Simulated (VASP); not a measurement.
These are modified Becke-Johnson potential (mBJ), VASP's PBE PAW potentials (set 64) (plane waves; VASP 6.6.1) values and carry that method's errors.

A VASP calculation is set up with these files.

INCAR:
```
# general
SYSTEM   =  C2Si6
PREC     =  Accurate
ENCUT    =  500
LREAL    =  .FALSE.
LASPH    =  .TRUE.

# electronic loop
EDIFF    =  1E-6
NELM     =  200
ALGO     =  Normal
LMIXTAU  =  .TRUE.

# smearing
ISMEAR   =  0
SIGMA    =  0.05

# functional
METAGGA  =  MBJ

# ions
ISIF     =  0

# output
LWAVE    =  .FALSE.
LCHARG   =  .FALSE.
```

### KPOINTS
```
Automatic
0
Gamma
4 4 4
0 0 0
```

File POSCAR:
```
C2Si6
1
    5.1503926505     0.1837377933     0.1837377933
    0.1837377933     5.1503926505     0.1837377933
    0.1837377933     0.1837377933     5.1503926505
C Si
2 6
Direct
  0.9428013420   0.9428013420   0.9428013420
  0.3071986580   0.3071986580   0.3071986580
  0.4819321004   0.4819321004   0.0334791044
  0.7680678996   0.7680678996   0.2165208956
  0.4819321004   0.0334791044   0.4819321004
  0.7680678996   0.2165208956   0.7680678996
  0.0334791044   0.4819321004   0.4819321004
  0.2165208956   0.7680678996   0.7680678996
```

POTCAR, in this order: C Si (PBE.64 set). Program: vasp_std. Read from the step before: WAVECAR.

The run wrote:

File OSZICAR:
```
       N       E                     dE             d eps       ncg     rms          rms(c)
DAV:   1     0.144064867566E+03    0.14406E+03   -0.72121E+00   546   0.228E+01    0.524E+00
DAV:   2     0.144178586771E+03    0.11372E+00   -0.24893E+00   556   0.115E+01    0.347E+00
DAV:   3     0.145005023774E+03    0.82644E+00   -0.33212E-01   571   0.294E+00    0.205E+00
DAV:   4     0.145938561378E+03    0.93354E+00   -0.78931E-01   571   0.422E+00    0.905E-01
DAV:   5     0.146393780172E+03    0.45522E+00   -0.36708E-01   561   0.290E+00    0.397E-01
DAV:   6     0.146503951635E+03    0.11017E+00   -0.33048E-02   614   0.115E+00    0.277E-01
DAV:   7     0.146637539648E+03    0.13359E+00   -0.48914E-03   611   0.445E-01    0.140E-01
DAV:   8     0.146693062719E+03    0.55523E-01   -0.27982E-03   596   0.306E-01    0.835E-02
DAV:   9     0.146753443614E+03    0.60381E-01   -0.12216E-03   576   0.235E-01    0.310E-02
DAV:  10     0.146755274599E+03    0.18310E-02   -0.29638E-04   636   0.118E-01    0.309E-02
DAV:  11     0.146760834682E+03    0.55601E-02   -0.49236E-05   611   0.416E-02    0.217E-02
DAV:  12     0.146778052206E+03    0.17218E-01   -0.75839E-05   605   0.448E-02    0.983E-03
DAV:  13     0.146775032751E+03   -0.30195E-02   -0.27717E-05   551   0.367E-02    0.491E-03
DAV:  14     0.146778267145E+03    0.32344E-02   -0.86902E-06   576   0.188E-02    0.354E-03
DAV:  15     0.146777042199E+03   -0.12249E-02   -0.14695E-06   369   0.838E-03    0.175E-03
DAV:  16     0.146776945013E+03   -0.97186E-04   -0.36843E-07   288   0.396E-03    0.116E-03
DAV:  17     0.146776347831E+03   -0.59718E-03   -0.16720E-07   288   0.259E-03    0.320E-04
DAV:  18     0.146776544998E+03    0.19717E-03   -0.84096E-08   278   0.173E-03    0.520E-04
DAV:  19     0.146776542122E+03   -0.28757E-05   -0.26830E-08   273   0.120E-03    0.411E-04
DAV:  20     0.146776516070E+03   -0.26052E-04   -0.68402E-09   273   0.512E-04    0.335E-04
DAV:  21     0.146776443439E+03   -0.72631E-04   -0.14959E-09   273   0.258E-04    0.185E-04
DAV:  22     0.146776406480E+03   -0.36959E-04   -0.42368E-09   273   0.436E-04    0.571E-05
DAV:  23     0.146776375809E+03   -0.30671E-04   -0.12739E-09   273   0.275E-04    0.266E-05
DAV:  24     0.146776356620E+03   -0.19189E-04   -0.49124E-10   273   0.161E-04    0.293E-05
DAV:  25     0.146776355223E+03   -0.13977E-05   -0.13169E-10   273   0.771E-05    0.209E-05
DAV:  26     0.146776364154E+03    0.89308E-05   -0.80674E-11   273   0.662E-05    0.461E-06
DAV:  27     0.146776362801E+03   -0.13530E-05   -0.31878E-11   273   0.415E-05    0.579E-06
DAV:  28     0.146776364331E+03    0.15303E-05   -0.13549E-11   273   0.213E-05    0.612E-06
DAV:  29     0.146776363878E+03   -0.45256E-06   -0.57504E-12   273   0.111E-05
   1 F= 0.14677636E+03 E0= 0.14677721E+03  d E =-.169663E-02
```

OUTCAR:
```
------------------------ aborting loop because EDIFF is reached ----------------------------------------
  volume of cell :      136.11
      direct lattice vectors                 reciprocal lattice vectors
     5.150392650  0.183737793  0.183737793     0.194638310 -0.006704451 -0.006704451
     0.183737793  5.150392650  0.183737793    -0.006704451  0.194638310 -0.006704451
     0.183737793  0.183737793  5.150392650    -0.006704451 -0.006704451  0.194638310
 POSITION                                       TOTAL-FORCE (eV/Angst)
 -----------------------------------------------------------------------------------
      5.20225      5.20225      5.20225        -0.037424     -0.037424     -0.037424
      1.69508      1.69508      1.69508         0.037424      0.037424      0.037424
      2.57684      2.57684      0.34953        -0.126650     -0.126650      0.209373
      4.13676      4.13676      1.39741         0.126650      0.126650     -0.209373
      2.57684      0.34953      2.57684        -0.126650      0.209373     -0.126650
      4.13676      1.39741      4.13676         0.126650     -0.209373      0.126650
      0.34953      2.57684      2.57684         0.209373     -0.126650     -0.126650
      1.39741      4.13676      4.13676        -0.209373      0.126650      0.126650
 -----------------------------------------------------------------------------------
    total drift:                                0.000000      0.000000      0.000000
  FREE ENERGIE OF THE ION-ELECTRON SYSTEM (eV)
  ---------------------------------------------------
  free  energy   TOTEN  =       146.7763638783 eV

  energy  without entropy=      146.7780605123  energy(sigma->0) =      146.77721220

     CMBJ =    1.0000

     CMBJA=   -0.0120

     CMBJB=    1.0230

     CMBJE=    0.5000

    CMBJ =    1.1601
```
(Selected blocks of OUTCAR.)

OUTCAR:
```
 val. band max:        5.2559653526   @ k =  -0.2500   0.5000   0.2500

 cond. band min:       5.7972219338   @ k =   0.5000   0.5000   0.2500


 Fermi energy:         5.2905455528

 k-point     1 :       0.0000    0.0000    0.0000
  band No.  band energies     occupation
      1      -8.3300      2.00000
      2      -6.8606      2.00000
      3      -2.9132      2.00000
      4      -2.8331      2.00000
      5      -2.8331      2.00000
      6      -2.2798      2.00000
      7      -2.2798      2.00000
      8       1.1966      2.00000
      9       1.1966      2.00000
     10       2.2412      2.00000
     11       2.2412      2.00000
     12       2.5296      2.00000
     13       3.2702      2.00000
     14       3.9567      2.00000
     15       4.4440      2.00000
     16       4.4440      2.00000
     17       6.6710      0.00000
     18       7.4483      0.00000
     19       7.4483      0.00000
     20       7.8928      0.00000
     21       7.8928      0.00000

 k-point     2 :       0.2500    0.0000    0.0000
  band No.  band energies     occupation
      1      -8.1249      2.00000
      2      -7.0489      2.00000
      3      -3.8812      2.00000
      4      -2.8438      2.00000
      5      -2.7347      2.00000
      6      -2.2214      2.00000
      7      -0.7270      2.00000
      8       0.8540      2.00000
      9       1.0110      2.00000
     10       1.9422      2.00000
     11       2.1539      2.00000
     12       2.6373      2.00000
     13       2.8382      2.00000
     14       3.4749      2.00000
     15       3.9956      2.00000
     16       4.4774      2.00000
     17       6.2949      0.00000
     18       7.4416      0.00000
     19       8.1112      0.00000
     20       8.4015      0.00000
     21       8.8126      0.00000

 k-point     3 :       0.5000    0.0000    0.0000
  band No.  band energies     occupation
      1      -7.6811      2.00000
      2      -7.4927      2.00000
      3      -4.3014      2.00000
...
```

mBJ is a potential without an energy functional, so only the levels count.

The printed band edges are only the nearest levels below and above the Fermi energy, not the edges of a gap: bands 16 and 17 overlap between k-points, and on this 4×4×4 mesh the cell is a metal in mBJ.

The cell is a hypothetical ordered Si–C alloy that started from the diamond lattice, and its shape comes from a PBE relaxation. The C–C bond of the diamond lattice is broken in it: each carbon has only three neighbours, Si atoms at 1.83 Å, so the levels aren't those of a fully four-bonded alloy.
